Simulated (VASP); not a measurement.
Computed with LDA (Ceperley-Alder, Perdew-Zunger), VASP's LDA PAW potentials (set 64) (plane waves; VASP).

Input for VASP

### KPOINTS
```
Regular mesh
0
G
  3 3 5
```

POSCAR:
```
HgO
1.0
  6.8447130000   0.0000000000   0.0000000000
  0.0000000000   5.6877350000   0.0000000000
  0.0000000000   0.0000000000   3.6646790000
Hg O
4 4
Cartesian
  4.2096353893   4.2658012500   2.7344368826
  2.6350776107   1.4219337500   0.9302421174
  6.0574341107   1.4219337500   0.9020973826
  0.7872788893   4.2658012500   2.7625816174
  5.9080140259   4.2658012500   0.3021894303
  0.9366989740   1.4219337500   3.3624895697
  4.3590554740   1.4219337500   2.1345289303
  2.4856575259   4.2658012500   1.5301500697
```

INCAR:
```
# general
SYSTEM   =  HgO
PREC     =  Accurate
ENCUT    =  400   # plane-wave cut-off (eV)
LREAL    =  .FALSE.   # projection in real space or not
LASPH    =  .TRUE.

# electronic loop
EDIFF    =  1E-6   # SCF stop (eV)
NELM     =  100
ALGO     =  Normal   # blocked Davidson
LMAXMIX  =  6

# smearing
ISMEAR   =  0   # Gaussian
SIGMA    =  0.01

# ions
ISIF     =  2   # forces and stress, cell fixed

# output
LWAVE    =  .FALSE.
LCHARG   =  .FALSE.
```

POTCAR, in this order: Hg O (LDA.64 set). Program: vasp_std.

At this cut-off the stress carries a Pulay error, which pulls relaxed volumes low.

### Question
Predict the energy per atom (σ→0), pressure, largest force.

### Answer

The energy per atom (σ→0) is -3.572 eV/atom, the pressure is -129.8 kbar and the largest force is 0.756 eV/Å.

### OSZICAR
```
...
DAV:   8    -0.286892657672E+02    0.72174E-01   -0.19150E+00  1112   0.689E+00    0.263E+00
DAV:   9    -0.285771404988E+02    0.11213E+00   -0.34590E-01  1420   0.370E+00    0.606E-01
DAV:  10    -0.285786103150E+02   -0.14698E-02   -0.44137E-02  1047   0.111E+00    0.239E-01
DAV:  11    -0.285784574897E+02    0.15283E-03   -0.26348E-03  1221   0.255E-01    0.116E-01
DAV:  12    -0.285784156634E+02    0.41826E-04   -0.46969E-04  1197   0.121E-01    0.269E-02
DAV:  13    -0.285784161227E+02   -0.45933E-06   -0.20928E-05  1108   0.271E-02    0.674E-03
DAV:  14    -0.285784163871E+02   -0.26441E-06   -0.20622E-06   884   0.678E-03
   1 F= -.28578416E+02 E0= -.28578416E+02  d E =-.133304E-29
```

The structure comes from a computed database's HgO entry (Pnma); how it stands against other phases isn't given here. The cell was scaled and not relaxed at this level: it is stretched for LDA, so the pressure is strongly negative and isn't that of HgO at equilibrium. The run is one of a series of settings (GGA removed, POTCAR Hg O (LDA.64 set) against the base run), some of them coarse on purpose.
